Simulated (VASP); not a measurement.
# Li2Mg: equation of state with PBE

Li2Mg:

```
Li Mg
1.0
     6.09733    0.00000    0.00000
     0.00000    4.41762    0.00000
    -0.66703    0.00000    9.07783
Li Mg
8 4
Direct
  0.38640 0.75000 0.75279
  0.61360 0.25000 0.24721
  0.88629 0.75000 0.74845
  0.11371 0.25000 0.25155
  0.86704 0.75000 0.41742
  0.62791 0.25000 0.91765
  0.13296 0.25000 0.58258
  0.37210 0.75000 0.08235
  0.36444 0.75000 0.41382
  0.12964 0.25000 0.91541
  0.63556 0.25000 0.58618
  0.87036 0.75000 0.08459
```

The cell was built by a generator and needn't be a form met in nature.

- Program: VASP 6.6.1
- Task: equation of state
- Functional: PBE
- Potentials or basis: VASP PAW PBE potentials, release 64 (Li_sv, Mg)
- Cutoff: 520 eV
- k mesh: 5 × 6 × 3
- Occupations: fermi-dirac, width 0.05 eV
- Spin: no spin polarisation
- Further INCAR settings: ALGO = Normal; EDIFF = 1e-07; NBANDS = 28

```
Equilibrium volume                        : 20.38 Å³/atom
Bulk modulus at fixed shape and positions : 21 GPa
Pressure derivative of the bulk modulus   : 3.6
```

Energy against volume, from the lowest point:
```csv
volume (Å³/atom),energy (meV/atom)
19.154,5.34
19.561,2.31
19.969,0.57
20.376,0.00
20.784,0.50
21.192,1.97
21.599,4.34
```

All runs of the series together: 17 min on 1 thread of Intel(R) Xeon(R) Platinum 8559C (Emerald Rapids) (shared host).

Caveat: the cutoff is under 1.25 times the usual one of these potentials, so pressure, stress and relaxed cells hold a basis-set (Pulay) error; the cell was scaled at fixed shape and fractional positions, which overstates the stiffness of a crystal with free parameters, most of all of layers and chains.
